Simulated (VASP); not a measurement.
A convergence study with VASP on HfRh (space group Pm-3m): one setting is varied, all else stays as given below, so the limit is that of these other settings.

```
CELL_PARAMETERS angstrom
      3.27862     0.00000     0.00000
      0.00000     3.27862     0.00000
      0.00000     0.00000     3.27862
ATOMIC_POSITIONS crystal
  Hf 0.00000 0.00000 0.00000
  Rh 0.50000 0.50000 0.50000
```

All values below come from PBEsol GGA, VASP's PBE PAW potentials (set 64) (plane waves; VASP). The tightest run used: 550 eV cut-off, 20×20×20 Γ-centred mesh, first-order Methfessel-Paxton smearing of 0.10 eV, potentials Hf_pv Rh_pv.

**Question.** The settings run are 1×1×1 mesh; 2×2×2 mesh; 3×3×3 mesh; 4×4×4 mesh; 5×5×5 mesh; 6×6×6 mesh; 7×7×7 mesh; 8×8×8 mesh; 9×9×9 mesh; 10×10×10 mesh; 11×11×11 mesh; 12×12×12 mesh; 13×13×13 mesh; 14×14×14 mesh; 15×15×15 mesh; 16×16×16 mesh; 17×17×17 mesh; 18×18×18 mesh; 19×19×19 mesh; 20×20×20 mesh. From which on does the energy per atom stay within 0.01 eV/atom of the tightest run?

**Answer.** From 10×10×10 mesh on: it is off by 0.0020 there and by no more than 0.01 in any finer run, while 9×9×9 mesh is off by 0.0105.
```
setting        E (eV/atom)  pressure (GPa)  irreducible k-points  difference judged (eV/atom)
-------------  -----------  --------------  --------------------  ---------------------------
1×1×1 mesh        -13.4379          -39.26                     1                       3.2951
2×2×2 mesh         -9.6088          -11.50                     4                       0.5340
3×3×3 mesh        -10.1314          -11.15                     4                       0.0115
4×4×4 mesh        -10.1690           -7.95                    10                       0.0261
5×5×5 mesh        -10.0961           -8.28                    10                       0.0468
6×6×6 mesh        -10.1622           -7.80                    20                       0.0193
7×7×7 mesh        -10.1145           -8.44                    20                       0.0283
8×8×8 mesh        -10.1547           -8.87                    35                       0.0118
9×9×9 mesh        -10.1324           -8.36                    35                       0.0105
10×10×10 mesh     -10.1409           -8.63                    56                       0.0020
11×11×11 mesh     -10.1425           -8.28                    56                       0.0004
12×12×12 mesh     -10.1359           -8.57                    84                       0.0070
13×13×13 mesh     -10.1434           -8.57                    84                       0.0005
14×14×14 mesh     -10.1386           -8.50                   120                       0.0043
15×15×15 mesh     -10.1442           -8.58                   120                       0.0013
16×16×16 mesh     -10.1411           -8.39                   165                       0.0018
17×17×17 mesh     -10.1412           -8.58                   165                       0.0017
18×18×18 mesh     -10.1425           -8.39                   220                       0.0004
19×19×19 mesh     -10.1406           -8.50                   220                       0.0022
20×20×20 mesh     -10.1429           -8.49                   286                       0.0000
```

Left out are rungs that failed or repeat a setting and relaxations that didn't move; long series are thinned to 24 rows.

The structure comes from a computed database's HfRh entry (Pm-3m); how it stands against other phases isn't given here. The cell was not relaxed at this level. The electron count is odd and the run is not spin-polarised, which forces a metal.
